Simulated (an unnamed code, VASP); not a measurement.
# Cross-check of AlPt3N between VASP and the unnamed code, part 2 of 2

Wanted: the spread between two codes on one cell, functional and k mesh. The cell is generated by rule, not measured, and may not be a known phase. The cell is taken from a series of runs on this material, whose earlier steps may have relaxed, scaled, displaced or heated it; both programs get it as it stands.

VASP 6.6.1 and the unnamed code.

So far. Step 2 (VASP: single point, RPBE, pair 1): The run ends at a pressure of 0.02 GPa, with forces up to 0.28 eV/Å. Step 3 (unnamed code: single point, RPBE, pair 1): The run ends at a pressure of 0.09 GPa, with forces up to 0.28 eV/Å.

**6. VASP: single point, RPBE, pair 2**

Level of this step: RPBE; plane waves and PAW (Al, Pt, N); invented cell (VASP).

With cell and atoms fixed, the geometry can't cause a difference; cores, projectors, grids and the points listed under the comparison can.

INCAR reads:

```
SYSTEM = AlPt3N
PREC = Accurate
ENCUT = 600
EDIFF = 1E-06
NELM = 120
ISMEAR = 1
SIGMA = 0.2
LREAL = .FALSE.
ALGO = Normal
GGA = RP
NBANDS = 48
LASPH = .TRUE.
LORBIT = 11
LWAVE = .FALSE.
LCHARG = .FALSE.
ISIF = 2
GGA_COMPAT = .FALSE.
KPAR = 2
```

POSCAR reads:

```
AlPt3N
1.0
    4.2086436197      0.0000000000      0.0000000000
    0.0000000000      4.2086436197      0.0000000000
    0.0000000000      0.0000000000      8.4172872394
Al Pt N
2 6 2
Direct
    0.0000000000      0.0000000000      0.0000000000
    0.0000000000      0.0000000000      0.5000000000
    0.5000000000      0.5000000000      0.5000000000
    0.5000000000      0.5000000000      0.0000000000
    0.4924412460      0.9932420007      0.2500000000
    0.5075587540      0.0067579993      0.7500000000
    0.0028857587      0.5177014295      0.2500000000
    0.9971142413      0.4822985705      0.7500000000
    0.5130634061      0.4694075292      0.2500000000
    0.4869365939      0.5305924708      0.7500000000
```

KPOINTS reads:

```
Automatic mesh
0
Gamma
8 8 4
0 0 0
```

The projector-augmented-wave data sets are Al, Pt and N (PBE family, release 64).

Run with:

```console
mpirun -np 2 vasp_std
```

Numbers of over 12 decimals in the logs are rounded to 6 here.

Output:

```text
[banner, memory and clock lines left out]
running    2 mpi-ranks, on    1 nodes
[...]
[... a notice as in an earlier step ...]

 LDA part: xc-table for (Slater+PW92), standard interpolation
 POSCAR, INCAR and KPOINTS ok, starting setup
[...]
entering main loop
       N       E                     dE             d eps       ncg     rms          rms(c)
DAV:   1     0.497393149237E+03    0.49739E+03   -0.40379E+04  9792   0.166E+03
DAV:   2    -0.221173631585E+02   -0.51951E+03   -0.49109E+03 10696   0.334E+02
DAV:   3    -0.551444883440E+02   -0.33027E+02   -0.31632E+02 12472   0.785E+01
DAV:   4    -0.559287539525E+02   -0.78427E+00   -0.78115E+00 11168   0.132E+01
[...]
DAV:  12    -0.522459310119E+02    0.33862E-05   -0.27829E-04 10896   0.894E-02    0.294E-02
DAV:  13    -0.522459272122E+02    0.37997E-05   -0.20465E-05 11792   0.245E-02    0.143E-02
DAV:  14    -0.522459262357E+02    0.97654E-06   -0.36195E-06  8832   0.141E-02
   1 F= -.52245926E+02 E0= -.52248512E+02  d E =0.775834E-02
```

OUTCAR, selected parts (step 6):

```text
  Total       -0.6589888      2.0132535     -0.6503043      0.5266496      0.0000000      0.0000000
  in kB       -7.0816124     21.6347851     -6.9882872      5.6594715      0.0000000      0.0000000
  external PRESSURE =       2.5216285 kB  Pullay stress =       0.0000000 kB

 POSITION                                       TOTAL-FORCE (eV/Angst)
 -----------------------------------------------------------------------------------
      0.00000      0.00000      0.00000         0.000000     -0.000000      0.000000
      0.00000      0.00000      4.20864         0.000000     -0.000000      0.000000
      2.10432      2.10432      4.20864         0.000000     -0.000000      0.000000
      2.10432      2.10432      0.00000         0.000000     -0.000000      0.000000
      2.07251      4.18020      2.10432        -0.258125     -0.433234      0.000000
      2.13613      0.02844      6.31297         0.258125      0.433234     -0.000000
      0.01215      2.17882      2.10432         0.106446      0.297050      0.000000
      4.19650      2.02982      6.31297        -0.106446     -0.297050      0.000000
      2.15930      1.97557      2.10432         0.030718      0.416454      0.000000
      2.04934      2.23307      6.31297        -0.030718     -0.416454      0.000000
 -----------------------------------------------------------------------------------
    total drift:                                0.000000      0.000000      0.000000

  FREE ENERGIE OF THE ION-ELECTRON SYSTEM (eV)
  ---------------------------------------------------
  free  energy   TOTEN  =       -52.2459262357 eV

  energy  without entropy=      -52.2536845746  energy(sigma->0) =      -52.24851235

[... 2 parts as in an earlier step ...]

[... 1 further part left out ...]
[key lines of the parts left out:]
E-fermi :   9.4771
```

The run ends at a pressure of 0.25 GPa, with forces up to 0.50 eV/Å.

**7. The unnamed code: single point, RPBE, pair 2**

The same cell, functional, mesh and smearing now go to the unnamed code, which takes its cutoff from its data sets.

The cell is taken from a series of runs on this material, whose earlier steps may have relaxed, scaled, displaced or heated it; both programs get it as it stands.

input.yaml reads:

```yaml
crystal:
  lattice:
    - [4.2086436197, 0.0, 0.0]
    - [0.0, 4.2086436197, 0.0]
    - [0.0, 0.0, 8.4172872394]
  atoms:
    - { symbol: Al, position: [0.0, 0.0, 0.0] }
    - { symbol: Al, position: [0.0, 0.0, 0.5] }
    - { symbol: Pt, position: [0.5, 0.5, 0.5] }
    - { symbol: Pt, position: [0.5, 0.5, 0.0] }
    - { symbol: Pt, position: [0.492441246, -0.0067579993, 0.25] }
    - { symbol: Pt, position: [0.507558754, 0.0067579993, 0.75] }
    - { symbol: Pt, position: [0.0028857587, 0.5177014295, 0.25] }
    - { symbol: Pt, position: [-0.0028857587, 0.4822985705, 0.75] }
    - { symbol: "N", position: [0.5130634061, 0.4694075292, 0.25] }
    - { symbol: "N", position: [0.4869365939, 0.5305924708, 0.75] }
kpoints:
  mp_grid: { grid: [8, 8, 4] }
hamiltonian:
  xc: rpbe
scf:
  occupations: { method: methfessel_paxton, width: 0.2 }
output:
  forces: true
  stress: true
  eigenvalues: true
```

Run with:

```console
dft run input.yaml --threads 8 --pin off --max-ram 14336MiB --backend cpu --events-out ev --progress --plain --runs-dir out
```

Output:

```text
[...]
Crystal: 10 atoms, lattice volume = 149.093 Å³
Basis set: ecut = 420 eV, 2881 PW (Γ), exchange–correlation on 60×60×120 points (8 copies of the dense FFT grid, shifted against one another)
Bands: 75, of which v1, the nominal top of the filled ones, is band 62 counted from 1 (61 counted from 0)
Symmetry: 4 space group operations
[...]
k-points: 102 of 256
[...]
k-point 0: bands = [... 58 lower, 16.3469, 16.3754, 16.3876, 16.4874, 17.6636, 18.0182, 18.0592, 18.1431, ... 9 higher]
  k-point 1: bands = [... 58 lower, 16.2674, 16.3185, 16.4291, 16.4783, 17.6422, 17.6567, 18.2007, 18.3571, ... 9 higher]
  k-point 2: bands = [... 58 lower, 16.2325, 16.2325, 16.4597, 16.4597, 17.5278, 17.5278, 18.4558, 18.4558, ... 9 higher]
  k-point 101: bands = [... 58 lower, 16.6158, 16.6158, 16.6494, 16.6494, 17.0997, 17.0997, 19.0616, 19.0616, ... 9 higher]
[key lines of the parts left out:]
SCF converged after 7 iterations
Free energy (F): -77069.152527 eV
Fermi energy:    17.136024 eV
P = ⅓ Tr σ = 0.3316 GPa (3.316 kbar)
```

The job ended after 7.3 s (8 threads of Arm Neoverse V2, shared host; peak memory 1.2 GiB).

The run ends at a pressure of 0.33 GPa, with forces up to 0.45 eV/Å.

**8. Comparison**

What differs besides the data sets and the points named for the pairs above, as far as they apply: the data sets hold 124 valence electrons in the unnamed code (on its default PAW (the set named soft_2) files) and 76 in VASP. Total energies have different zeros and are not compared.

Both answers:

| quantity | unnamed code | VASP | difference |
| --- | --- | --- | --- |
| pressure (GPa) | 0.33 | 0.25 | +0.08 |

Forces (eV/Å; atoms numbered as in POSCAR):

| atom | unnamed code x, y, z | VASP x, y, z |
| --- | --- | --- |
| Al1 | 0.000, 0.000, 0.000 | 0.000, 0.000, 0.000 |
| Al2 | 0.000, 0.000, 0.000 | 0.000, 0.000, 0.000 |
| Pt3 | 0.000, 0.000, 0.000 | 0.000, 0.000, 0.000 |
| Pt4 | 0.000, 0.000, 0.000 | 0.000, 0.000, 0.000 |
| Pt5 | -0.253, -0.369, 0.000 | -0.258, -0.433, 0.000 |
| Pt6 | 0.253, 0.369, 0.000 | 0.258, 0.433, 0.000 |
| Pt7 | 0.081, 0.288, 0.000 | 0.106, 0.297, 0.000 |
| Pt8 | -0.081, -0.288, 0.000 | -0.106, -0.297, 0.000 |
| N9 | 0.050, 0.363, 0.000 | 0.031, 0.416, 0.000 |
| N10 | -0.050, -0.363, 0.000 | -0.031, -0.416, 0.000 |

The forces differ by 23 meV/Å r.m.s., which is 12.4 % of the r.m.s. force of 0.188 eV/Å (both taken over all components).

**9. VASP: single point, RPBE, pair 3**

A single point takes one fixed geometry, so differences don't come from the geometry; what else differs is listed under the comparison.

INCAR is that of step 6.

POSCAR reads:

```
AlPt3N
1.0
    4.2086436197      0.0000000000      0.0000000000
    0.0000000000      4.2086436197      0.0000000000
    0.0000000000      0.0000000000      8.4172872394
Al Pt N
2 6 2
Direct
    0.0000000000      0.0000000000      0.0000000000
    0.0000000000      0.0000000000      0.5000000000
    0.5000000000      0.5000000000      0.5000000000
    0.5000000000      0.5000000000      0.0000000000
    0.4881219580      0.9893802868      0.2500000000
    0.5118780420      0.0106197132      0.7500000000
    0.0045347637      0.5278165320      0.2500000000
    0.9954652363      0.4721834680      0.7500000000
    0.5205282095      0.4519261173      0.2500000000
    0.4794717905      0.5480738827      0.7500000000
```

KPOINTS is that of step 6.

Run with:

```console
mpirun -np 2 vasp_std
```

Output:

```text
[... set-up lines as in an earlier step ...]
 entering main loop
       N       E                     dE             d eps       ncg     rms          rms(c)
DAV:   1     0.497694022191E+03    0.49769E+03   -0.40383E+04  9792   0.166E+03
DAV:   2    -0.220231237924E+02   -0.51972E+03   -0.49134E+03 10680   0.334E+02
DAV:   3    -0.551621824358E+02   -0.33139E+02   -0.31762E+02 12528   0.787E+01
DAV:   4    -0.559401489157E+02   -0.77797E+00   -0.77492E+00 11192   0.131E+01
[...]
DAV:  13    -0.521862664492E+02    0.60075E-05   -0.39837E-05 12000   0.404E-02    0.176E-02
DAV:  14    -0.521862642580E+02    0.21912E-05   -0.73595E-06 10912   0.151E-02    0.101E-02
DAV:  15    -0.521862645348E+02   -0.27683E-06   -0.11552E-06  5800   0.592E-03
   1 F= -.52186265E+02 E0= -.52187801E+02  d E =0.460957E-02
```

Parts of OUTCAR (step 9):

```text
  Total       -0.3999017      4.5791458     -1.4821566      1.3590389      0.0000000      0.0000000
  in kB       -4.2974162     49.2083267    -15.9275225     14.6044777      0.0000000      0.0000000
  external PRESSURE =       9.6611294 kB  Pullay stress =       0.0000000 kB

 POSITION                                       TOTAL-FORCE (eV/Angst)
 -----------------------------------------------------------------------------------
      0.00000      0.00000      0.00000         0.000000      0.000000      0.000000
      0.00000      0.00000      4.20864         0.000000      0.000000      0.000000
      2.10432      2.10432      4.20864         0.000000      0.000000      0.000000
      2.10432      2.10432      0.00000         0.000000      0.000000      0.000000
      2.05433      4.16395      2.10432        -0.357700     -0.943684      0.000000
      2.15431      0.04469      6.31297         0.357700      0.943684     -0.000000
      0.01909      2.22139      2.10432         0.094508      0.140365      0.000000
      4.18956      1.98725      6.31297        -0.094508     -0.140365      0.000000
      2.19072      1.90200      2.10432         0.074309      1.224417      0.000000
      2.01793      2.30665      6.31297        -0.074309     -1.224417      0.000000
 -----------------------------------------------------------------------------------
    total drift:                                0.000000      0.000000     -0.000000

  FREE ENERGIE OF THE ION-ELECTRON SYSTEM (eV)
  ---------------------------------------------------
  free  energy   TOTEN  =       -52.1862645348 eV

  energy  without entropy=      -52.1908741035  energy(sigma->0) =      -52.18780106

[... 2 parts as in an earlier step ...]

[... 1 further part left out ...]
[key lines of the parts left out:]
E-fermi :   9.4657
```

The run ends at a pressure of 0.97 GPa, with forces up to 1.2 eV/Å.

**10. The unnamed code: single point, RPBE, pair 3**

The same cell, functional, mesh and smearing now go to the unnamed code, which takes its cutoff from its data sets.

The cell is taken from a series of runs on this material, whose earlier steps may have relaxed, scaled, displaced or heated it; both programs get it as it stands.

input.yaml, the sections that differ from step 7:

```yaml
crystal:
  lattice:
    - [4.2086436197, 0.0, 0.0]
    - [0.0, 4.2086436197, 0.0]
    - [0.0, 0.0, 8.4172872394]
  atoms:
    - { symbol: Al, position: [0.0, 0.0, 0.0] }
    - { symbol: Al, position: [0.0, 0.0, 0.5] }
    - { symbol: Pt, position: [0.5, 0.5, 0.5] }
    - { symbol: Pt, position: [0.5, 0.5, 0.0] }
    - { symbol: Pt, position: [0.488121958, -0.0106197132, 0.25] }
    - { symbol: Pt, position: [0.511878042, 0.0106197132, 0.75] }
    - { symbol: Pt, position: [0.0045347637, 0.527816532, 0.25] }
    - { symbol: Pt, position: [-0.0045347637, 0.472183468, 0.75] }
    - { symbol: "N", position: [0.5205282095, 0.4519261173, 0.25] }
    - { symbol: "N", position: [0.4794717905, 0.5480738827, 0.75] }
# kpoints, hamiltonian, scf, output: as in step 7
```

Run with:

```console
dft run input.yaml --threads 8 --pin off --max-ram 14336MiB --backend cpu --events-out ev --progress --plain --runs-dir out
```

Output:

```text
[...]
Crystal: 10 atoms, lattice volume = 149.093 Å³
Basis set: ecut = 420 eV, 2881 PW (Γ), exchange–correlation on 60×60×120 points (8 copies of the dense FFT grid, shifted against one another)
Bands: 75, of which v1, the nominal top of the filled ones, is band 62 counted from 1 (61 counted from 0)
Symmetry: 4 space group operations
[...]
k-points: 102 of 256
[...]
k-point 0: bands = [... 58 lower, 16.3187, 16.3382, 16.3759, 16.7412, 17.3908, 18.0742, 18.1554, 18.1625, ... 9 higher]
  k-point 1: bands = [... 58 lower, 16.2689, 16.3068, 16.4920, 16.7007, 17.4309, 17.7003, 18.1745, 18.2805, ... 9 higher]
  k-point 2: bands = [... 58 lower, 16.2477, 16.2477, 16.6152, 16.6152, 17.4622, 17.4622, 18.3320, 18.3320, ... 9 higher]
  k-point 101: bands = [... 58 lower, 16.5258, 16.5258, 16.6068, 16.6068, 17.1046, 17.1046, 18.8726, 18.8726, ... 9 higher]
[key lines of the parts left out:]
SCF converged after 7 iterations
Free energy (F): -77069.100192 eV
Fermi energy:    17.123664 eV
P = ⅓ Tr σ = 1.0031 GPa (10.031 kbar)
```

Run time: 7.4 s. Hardware: 8 threads of Arm Neoverse V2, shared host; peak memory 1.2 GiB.

The run ends at a pressure of 1.00 GPa, with forces up to 1.1 eV/Å.

**11. Comparison**

What differs besides the data sets and the points named for the pairs above, as far as they apply: the data sets hold 124 valence electrons in the unnamed code (on its default PAW (the set named soft_2) files) and 76 in VASP. Total energies have different zeros and are not compared.

The two programs side by side:

| quantity | unnamed code | VASP | difference |
| --- | --- | --- | --- |
| pressure (GPa) | 1.00 | 0.97 | +0.04 |

Forces (eV/Å; atoms numbered as in POSCAR):

| atom | unnamed code x, y, z | VASP x, y, z |
| --- | --- | --- |
| Al1 | 0.000, 0.000, 0.000 | 0.000, 0.000, 0.000 |
| Al2 | 0.000, 0.000, 0.000 | 0.000, 0.000, 0.000 |
| Pt3 | 0.000, 0.000, 0.000 | 0.000, 0.000, 0.000 |
| Pt4 | 0.000, 0.000, 0.000 | 0.000, 0.000, 0.000 |
| Pt5 | -0.346, -0.839, 0.000 | -0.358, -0.944, 0.000 |
| Pt6 | 0.346, 0.839, 0.000 | 0.358, 0.944, 0.000 |
| Pt7 | 0.059, 0.127, 0.000 | 0.095, 0.140, 0.000 |
| Pt8 | -0.059, -0.127, 0.000 | -0.095, -0.140, 0.000 |
| N9 | 0.098, 1.136, 0.000 | 0.074, 1.224, 0.000 |
| N10 | -0.098, -1.136, 0.000 | -0.074, -1.224, 0.000 |

The forces differ by 37 meV/Å r.m.s., which is 9.1 % of the r.m.s. force of 0.412 eV/Å (both taken over all components).

**12. Summary of results**

```yaml
r_m_s_force_difference_single_point_rpbe_pair_1: 13 meV/Å
r_m_s_force_difference_single_point_rpbe_pair_2: 23 meV/Å
r_m_s_force_difference_single_point_rpbe_pair_3: 9.1 % of the r.m.s. force
```

In words: The r.m.s. force difference is 9.1 % of the r.m.s. force (single point, RPBE, pair 3), beyond the 3 % picked in this series as the mark of a large difference. The data sets hold unlike numbers of valence electrons (124 in the unnamed code and 76 in VASP), so part of the differences may come from the potentials. Single point, RPBE, pair 1, VASP with the data sets Al, Pt_sv_GW and N: r.m.s. force difference goes from 13 to 3.1 meV/Å; the difference in pressure goes from 0.072 to 0.72 GPa. What causes the difference of the single point, RPBE, pair 2 pair stays open here. What causes the difference of the single point, RPBE, pair 3 pair stays open here. 1 further pair of this series is not shown here. Such differences can come from data sets, numerical settings and the points named under the comparisons, not from the functional's error against experiment.

[Lines on the potential files, build, host, timing and source positions are cut from VASP's logs without a mark.]

[Logs are printed without paths, hosts, clocks, repeated set-up lines and the standing remarks that a program may print on its own settings, such as how far it seeks lower states.]

[Hosts, paths, dates, database ids (printed as entryN), source tags and the programs' standing remarks are cut or masked in the printed files.]

[VASP runs that did not converge can be left out without a line of their own.]
